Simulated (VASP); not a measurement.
Method: LDA (Ceperley-Alder, Perdew-Zunger), VASP's LDA PAW potentials (set 64) (plane waves; VASP).

The input files of a VASP run:

### INCAR
```
! general
SYSTEM =Li3BrO
PREC   =Accurate
ENCUT  =520   ! plane-wave cut-off (eV)
LREAL  =.False.   ! projection in real space or not
LASPH  =.True.   ! aspherical one-centre terms

! electronic loop
EDIFF  =1E-7   ! SCF stop (eV)
NELM   =100
ALGO   =Normal   ! blocked Davidson
LMAXMIX=4   ! l cut-off of mixed one-centre charges

! smearing
ISMEAR =-5   ! tetrahedra, Bloechl

! ions
ISIF   =2   ! forces and stress, cell fixed

! output
LWAVE  =.False.
LCHARG =.True.
LORBIT =11   ! lm-projected
NEDOS  =601

! other
LEFG   =.True.
```

KPOINTS:
```
Automatic mesh
0
gamma
7 7 7
```

### POSCAR
```
Li3BrO
1
    3.8699744464     0.0000000000    -0.0000000000
   -0.0000000000     3.8699744464     0.0000000000
   -0.0000000000     0.0000000000     3.8699744464
Li Br O
3 1 1
Direct
  0.5000000000   0.0000000000   0.0000000000
  0.0000000000   0.5000000000   0.0000000000
  0.0000000000   0.0000000000   0.5000000000
  0.5000000000   0.5000000000   0.5000000000
  0.0000000000   0.0000000000   0.0000000000
```

POTCAR, in this order: Li_sv Br O (LDA.64 set). Program: vasp_std.

The run wrote:

### OSZICAR
```
       N       E                     dE             d eps       ncg     rms          rms(c)
DAV:   1     0.125266856113E+03    0.12527E+03   -0.10668E+04   600   0.151E+03
DAV:   2    -0.126086722186E+02   -0.13788E+03   -0.13540E+03   747   0.329E+02
DAV:   3    -0.268836637682E+02   -0.14275E+02   -0.14239E+02  1200   0.781E+01
DAV:   4    -0.271160019438E+02   -0.23234E+00   -0.23231E+00   761   0.140E+01
DAV:   5    -0.271254552430E+02   -0.94533E-02   -0.94532E-02   984   0.176E+00    0.987E+00
DAV:   6    -0.231756677374E+02    0.39498E+01   -0.16372E+01   649   0.268E+01    0.375E+00
DAV:   7    -0.231240480063E+02    0.51620E-01   -0.18854E+00   896   0.730E+00    0.313E+00
DAV:   8    -0.230231662561E+02    0.10088E+00   -0.46487E-01   614   0.452E+00    0.830E-01
DAV:   9    -0.229899726262E+02    0.33194E-01   -0.20039E-01   815   0.283E+00    0.253E-01
DAV:  10    -0.229904362279E+02   -0.46360E-03   -0.12500E-02   712   0.699E-01    0.190E-01
DAV:  11    -0.229904382359E+02   -0.20080E-05   -0.38034E-03   719   0.370E-01    0.658E-02
DAV:  12    -0.229903845623E+02    0.53674E-04   -0.44538E-04   740   0.146E-01    0.330E-02
DAV:  13    -0.229903801320E+02    0.44303E-05   -0.48430E-05   803   0.466E-02    0.103E-02
DAV:  14    -0.229903796377E+02    0.49431E-06   -0.35803E-06   894   0.117E-02    0.248E-03
DAV:  15    -0.229903796444E+02   -0.66998E-08   -0.13019E-07   618   0.283E-03
   1 F= -.22990380E+02 E0= -.22990380E+02  d E =0.000000E+00
```

### OUTCAR
```
------------------------ aborting loop because EDIFF is reached ----------------------------------------
  FORCE on cell =-STRESS in cart. coord.  units (eV):
  Direction    XX          YY          ZZ          XY          YZ          ZX
  --------------------------------------------------------------------------------------
  Total       -0.0586136     -0.0586136     -0.0586136      0.0000000     -0.0000000     -0.0000000
  in kB       -1.6202609     -1.6202609     -1.6202609      0.0000000     -0.0000000     -0.0000000
  external PRESSURE =      -1.6202609 kB  Pullay stress =       0.0000000 kB
  volume of cell :       57.96
      direct lattice vectors                 reciprocal lattice vectors
     3.869974446  0.000000000  0.000000000     0.258399639  0.000000000  0.000000000
     0.000000000  3.869974446  0.000000000     0.000000000  0.258399639  0.000000000
     0.000000000  0.000000000  3.869974446     0.000000000  0.000000000  0.258399639
  FREE ENERGIE OF THE ION-ELECTRON SYSTEM (eV)
  ---------------------------------------------------
  free  energy   TOTEN  =       -22.9903796444 eV

  energy  without entropy=      -22.9903796444  energy(sigma->0) =      -22.99037964

 total charge

# of ion       s       p       d       tot
------------------------------------------
    1        2.027   0.085   0.000   2.112
    2        2.027   0.085   0.000   2.112
    3        2.027   0.085   0.000   2.112
    4        1.606   3.318   0.013   4.937
    5        1.529   3.477   0.000   5.006
--------------------------------------------------
tot          9.215   7.051   0.013  16.279
```
(Selected blocks of OUTCAR.)

The structure comes from a computed database's Li3BrO entry (Pm-3m); how it stands against other phases isn't given here. It was relaxed first, which changed the volume by -6 %.
